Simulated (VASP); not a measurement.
Method: PBE GGA, VASP's PBE PAW potentials (set 64) (plane waves; VASP).

VASP ran on this input.

**KPOINTS**
```
Automatic mesh
0
G
  14 14 14
0 0 0
```

POSCAR:
```
Mo
1
   -1.6007932470     1.6007932470     1.6007932470
    1.6007932470    -1.6007932470     1.6007932470
    1.6007932470     1.6007932470    -1.6007932470
Mo
1
Direct
  0.0000000000   0.0000000000   0.0000000000
```

### INCAR
```
EDIFF  =  1E-8   ! SCF stop (eV)
LWAVE  =  F
IBRION  =  1
LCHARG  =  F
LASPH  =  T   ! aspherical one-centre terms
EDIFFG  =  -0.001
SIGMA  =  0.1   ! width (eV)
GGA  =  PE
ENCUT  =  400
NSW  =  30
ISMEAR  =  1   ! Methfessel-Paxton
LREAL  =  F
SYSTEM  =  Mo
LMAXMIX  =  4   ! l cut-off of mixed one-centre charges
ISIF  =  2   ! forces and stress, cell fixed
PREC  =  Accurate
ALGO  =  Normal   ! blocked Davidson
NELM  =  100   ! most electronic steps
```

POTCAR, in this order: Mo_sv (PBE.64 set). Program: vasp_std.

Question: What will the output report for the number of irreducible k-points (NKPTS), largest plane-wave count, number of space-group operations, FFT grid (NGX, NGY, NGZ)?

Answer: 
```
Item                                           Value
--------------------------------------  ------------
number of irreducible k-points (NKPTS)           104
largest plane-wave count                         321
number of space-group operations                  48
FFT grid (NGX, NGY, NGZ)                18 × 18 × 18
```

The compound is Mo in the bcc structure. This cell is one point of a volume scan, at 1.04 of the reference volume. The start is the result of an earlier pass.
